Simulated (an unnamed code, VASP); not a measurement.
## TeWS: VASP beside the unnamed code

Aim: how closely do two programs agree when they are given the same cell, functional and k mesh? The cell is taken from a series of runs on this material, whose earlier steps may have relaxed, scaled, displaced or heated it; both programs get it as it stands.

Main program and level: unnamed code; plane waves, with VASP 6.6.1 beside it; PBEsol.

## (1) Starting point

The cell holds 3 atoms: 1 W, 1 S and 1 Te. Its edges and angles: a = 3.316 Å, b = 3.316 Å, c = 30.400 Å, α = 90.0°, β = 90.0°, γ = 120.0°. Vacuum lies along c.

As a file:

```cif
data_structure
_symmetry_space_group_name_H-M 'P 1'
_symmetry_Int_Tables_number 1
_cell_length_a 3.3164
_cell_length_b 3.3164
_cell_length_c 30.4000
_cell_angle_alpha 90.000
_cell_angle_beta 90.000
_cell_angle_gamma 120.000
_cell_volume 289.57
loop_
_atom_site_label
_atom_site_type_symbol
_atom_site_fract_x
_atom_site_fract_y
_atom_site_fract_z
_atom_site_occupancy
W1 W 0.33333 0.66667 0.33254 1
S2 S 0.66667 0.33333 0.38114 1
Te3 Te 0.66667 0.33333 0.26987 1
```

## (2) the unnamed code: zone-centre phonons, PBEsol

The unnamed code runs on its PAW soft_1 files.

Second derivatives magnify differences that forces hide, and they need a tight electronic threshold.

Input file input.yaml:

```yaml
crystal:
  lattice:
    - [3.3164321266, 0.0, 0.0]
    - [-1.6582160633, 2.8721144715, 0.0]
    - [0.0, 0.0, 30.4]
  atoms:
    - { symbol: W, position: [0.3333333333, 0.6666666667, 0.3325443826] }
    - { symbol: S, position: [0.6666666667, 0.3333333333, 0.381140503] }
    - { symbol: Te, position: [0.6666666667, 0.3333333333, 0.2698677459] }
  periodic: [true, true, false]
kpoints:
  mp_grid: { grid: [9, 9, 1] }
hamiltonian:
  xc: pbesol
  pseudopotentials: { kind: paw, paw: { folder: soft_1 }, xc_functional: pbe }
scf:
  occupations: { method: fixed }
output:
  eigenvalues: true
phonons:
  method: dfpt
```

On the command line:

```
$ dft run input.yaml --threads 4 --pin off --max-ram 16384MiB --backend cpu --events-out ev --progress --plain --runs-dir out
```

Numbers of over 12 decimals in the logs are rounded to 6 here.

The program printed:

```text
Engine: dft, aarch64-unknown-linux-gnu
Pseudopotentials: kind: paw
Pseudopotential: W, paw, valence charge 14, recommended cutoff 420 eV (normal), soft_1/W.paw
Pseudopotential: S, paw, valence charge 6, recommended cutoff 420 eV (normal), soft_1/S.paw
Pseudopotential: Te, paw, valence charge 16, recommended cutoff 420 eV (normal), soft_1/Te.paw
Functional definition: PBEsol
  exchange = pbesol_x
  correlation = pbesol_c
Crystal: 3 atoms, lattice volume = 289.565 Å³
Basis set: ecut = 420 eV, 5777 PW (Γ), exchange–correlation on 48×48×432 points (8 copies of the dense FFT grid, shifted against one another)
Bands: 22, of which v1, the nominal top of the filled ones, is band 18 counted from 1 (17 counted from 0)
Symmetry: 6 space group operations
k-points: 25 of 81 (irreducible under 2 space group operations, time reversal used)
Non-local potential: W, projectors of the file, l = 0: 3, l = 1: 2, l = 2: 2, l = 3: 1
Non-local potential: S, projectors of the file, l = 0: 2, l = 1: 2, l = 2: 1
Non-local potential: Te, projectors of the file, l = 0: 2, l = 1: 2, l = 2: 2, l = 3: 1
PAW form: soft (Blöchl's): semilocal exchange-correlation on the pseudo side does not see the compensation charge
PAW frozen core: W, regenerated for the run's functional, and the local potential with it (the file was generated under x = pbe(κ = 0.804, μ = 0.219515), c = pbe(β = 0.066725))
PAW frozen core: S, regenerated for the run's functional, and the local potential with it (the file was generated under x = pbe(κ = 0.804, μ = 0.219515), c = pbe(β = 0.066725))
PAW frozen core: Te, regenerated for the run's functional, and the local potential with it (the file was generated under x = pbe(κ = 0.804, μ = 0.219515), c = pbe(β = 0.066725))
PAW one-centre angular grid: W, 590 points (default); XC on 64 Gauss nodes
PAW one-centre angular grid: S, 110 points (default); XC on 64 Gauss nodes
PAW one-centre angular grid: Te, 590 points (default); XC on 64 Gauss nodes
Initial density: superposition of atomic densities (neutral atoms: chi_scale 0, normalization atom)
Initial wavefunctions: pseudopotential atomic-orbital guess
Functional: x = pbesol(κ = 0.804, μ = 0.123457), c = pbesol(β = 0.046)
SCF iter   1: F=—  HF=-18045.852722 eV  |F-HF|=—  |Δ(HF+E_count)|=         —  Δρ=1.69e-2  dr2=3.59e0  ethr=3.10e-3  ⟨swp⟩=7.4  Hψ=3373  notcnv=0  defer=44
preconditioner: auto → Resta (q_TF=auto, 1.927 Å⁻¹)  ε∞=2.3  [insulator: Δε(μ)=1.357 eV  Ē_g=8.214 eV  n_scr=18 (ndim 8)  ℏωp=9.3 eV  f_vac=0.751  ε∞_Penn≈2.3  vacuum switching on, ρ_ref=4.9e-3 e/Å³]
SCF iter   2: F=—  HF=-18046.043415 eV  |F-HF|=—  |Δ(HF+E_count)|=   1.91e-1  Δρ=1.59e-2  dr2=8.67e0  ethr=3.10e-3  ⟨swp⟩=7.0  Hψ=1924  notcnv=0  defer=44  recentre
SCF iter   3: F=—  HF=-18045.453663 eV  |F-HF|=—  |Δ(HF+E_count)|=   5.90e-1  Δρ=1.02e-2  dr2=9.72e-1  ethr=3.10e-3  ⟨swp⟩=5.9  Hψ=1671  notcnv=0  defer=47
SCF iter   4: F=—  HF=-18045.303803 eV  |F-HF|=—  |Δ(HF+E_count)|=   1.50e-1  Δρ=2.67e-3  dr2=1.57e-2  ethr=2.70e-3  ⟨swp⟩=3.5  Hψ=996  notcnv=0  defer=45
SCF iter   5: F=—  HF=-18045.304987 eV  |F-HF|=—  |Δ(HF+E_count)|=   1.18e-3  Δρ=1.04e-3  dr2=6.72e-3  ethr=4.36e-5  ⟨swp⟩=4.0  Hψ=1415  notcnv=0  defer=50
SCF iter   6: F=—  HF=-18045.304146 eV  |F-HF|=—  |Δ(HF+E_count)|=   8.41e-4  Δρ=3.18e-4  dr2=4.61e-4  ethr=1.87e-5  ⟨swp⟩=4.1  Hψ=1101  notcnv=0  defer=50
SCF iter   7: F=—  HF=-18045.304193 eV  |F-HF|=—  |Δ(HF+E_count)|=   4.70e-5  Δρ=1.48e-4  dr2=8.31e-5  ethr=1.28e-6  ⟨swp⟩=3.5  Hψ=1276  notcnv=0  defer=50
SCF iter   8: F=—  HF=-18045.304204 eV  |F-HF|=—  |Δ(HF+E_count)|=   1.12e-5  Δρ=5.64e-5  dr2=9.45e-6  ethr=2.31e-7  ⟨swp⟩=3.7  Hψ=1150  notcnv=0  defer=48
SCF iter   9: F=—  HF=-18045.304209 eV  |F-HF|=—  |Δ(HF+E_count)|=   4.50e-6  Δρ=1.13e-5  dr2=5.87e-7  ethr=2.63e-8  ⟨swp⟩=2.6  Hψ=958  notcnv=0  defer=47
SCF iter  10: F=—  HF=-18045.304205 eV  |F-HF|=—  |Δ(HF+E_count)|=   3.43e-6  Δρ=3.93e-6  dr2=1.47e-7  ethr=1.63e-9  ⟨swp⟩=3.2  Hψ=1080  notcnv=0  defer=46
SCF iter  11: F=—  HF=-18045.304206 eV  |F-HF|=—  |Δ(HF+E_count)|=   2.50e-8  Δρ=9.30e-7  dr2=1.47e-8  ethr=4.07e-10  ⟨swp⟩=3.3  Hψ=950  notcnv=0  defer=46
SCF iter  12: F=—  HF=-18045.304206 eV  |F-HF|=—  |Δ(HF+E_count)|=  3.17e-10  Δρ=3.24e-7  dr2=2.42e-9  ethr=4.08e-11  ⟨swp⟩=3.5  Hψ=1053  notcnv=0  defer=46
SCF iter  13: F=-18045.304206 eV  HF=-18045.304206 eV  |F-HF|=1.46e-11  |Δ(HF+E_count)|=  1.13e-10  Δρ=9.72e-8  dr2=4.14e-11  ethr=1.00e-12  ⟨swp⟩=20.6  Hψ=6868  notcnv=0
SCF 1 converged in 13 iterations: F = -18045.304206 eV  dr2 = 4.14e-11
  greatest PAW one-centre occupation: 0.999 electrons in one spin orbital (limit 2), on the W atom at site 0 (counted from 0), in its partial waves of l = 0
DFPT response loops at Γ: preconditioner auto → none (the input reference at scf.mixing.eps_inf says where Resta's filter doesn't serve); β = 0.50; Broyden in place of MSR1
SCF converged after 13 iterations
Free energy (F): -18045.304206 eV
Harris-Foulkes:  -18045.304206 eV  (|F-HF|=1.46e-11)
Internal energy: -18045.304206 eV  (E = F + TS)
E sigma→0 (E₀):  -18045.304206 eV
Fermi energy:    -5.088206 eV
--- Per-component energies (eV) ---
  E_band       = -1020.341289
  E_kinetic    = 702.408345
  E_local      = -76448.451456  (includes V_loc(G=0)·N_el)
  E_nonlocal   = 81.379233
  E_hartree    = 37816.338085
  E_xc         = -476.040291
  E_vxc        = -416.458737  (∫ρ·V_xc dr)
  E_paw        = -13638.078736  (= ΣΔE_a)
  E_vpaw       = -571.894833  (= ΣTr[D̂ρ^β])
  E_aug_tail   = 0.000232  (compensation charges beyond the density's cutoff)
  E_ewald      = 33916.481765
  E_core_change = 0.658618  (= ΣΔE_core)
  E_smearing   = -0.000000  (= −TS)
  E_closure    = -0.000000  (closes the sum)
  Σ components = -18045.304206   (vs F -18045.304206, Δ=0.00e0)
--- Band table (eV; the first three rows and the last of 25) ---
  k-point 0: bands = [... 14 lower, -7.8847, -5.9754, -5.9754, -5.0882, -2.2821 (-2.2821°), -2.2821 (-2.2821°), -1.3611, -1.2205]
  k-point 1: bands = [... 14 lower, -7.7156, -6.3311, -6.1396, -5.1694, -2.5041, -2.1997 (-2.1997°), -2.1889, -1.3857]
  k-point 2: bands = [... 14 lower, -7.8916, -6.9831, -6.2459, -5.6727, -3.3939, -2.5158, -2.1790, -1.1740]
  k-point 24: bands = [... 14 lower, -8.5804, -7.9419, -6.8898, -5.7028, -3.6398, -2.6442, -2.0880, -0.9128]
  ° read free of the cell's end (the report's vacuum.weakly_bound_levels)
--- Phonons (Γ-DFPT): 6 representative perturbations + reference, on 25 of 81 k-points (Σ response iterations 27) ---
  k mesh reduced under 2 symmetry operations, with k and −k counted as one. Each operation leaves every solved perturbation unchanged. A smaller set is not used because it would not reduce the number of displacements times k-points to solve
  ASR residual: 7.685e-5 → 0.000e0 eV/Å²; symmetrization residual: 1.527e-5 eV/Å²
  ASR residual per site (eV/Å²): 3.74e-5 6.68e-5 7.68e-5
  Γ frequencies (cm⁻¹): 0.00 0.00 0.00 153.22 153.22 217.99 319.16 319.16 396.09
  non-analytic LO–TO correction: not included (Born effective charges unavailable; polar crystals: no LO–TO splitting at Γ)
```

It took 32 s on 4 threads of Arm Neoverse V2, shared host; peak memory 1 GiB.

The column dr2 measures how far the density is from self-consistency, as an energy; F and HF (Harris–Foulkes) agree once it is small.

(Part 1 of 2 ends here.)

[Lines on the potential files, build, host, timing and source positions are cut from VASP's logs without a mark.]

[Logs are printed without paths, hosts, clocks, repeated set-up lines and the standing remarks that a program may print on its own settings, such as how far it seeks lower states.]

[Hosts, paths, dates, database ids (printed as entryN), source tags and the programs' standing remarks are cut or masked in the printed files.]

[VASP runs that did not converge can be left out without a line of their own.]
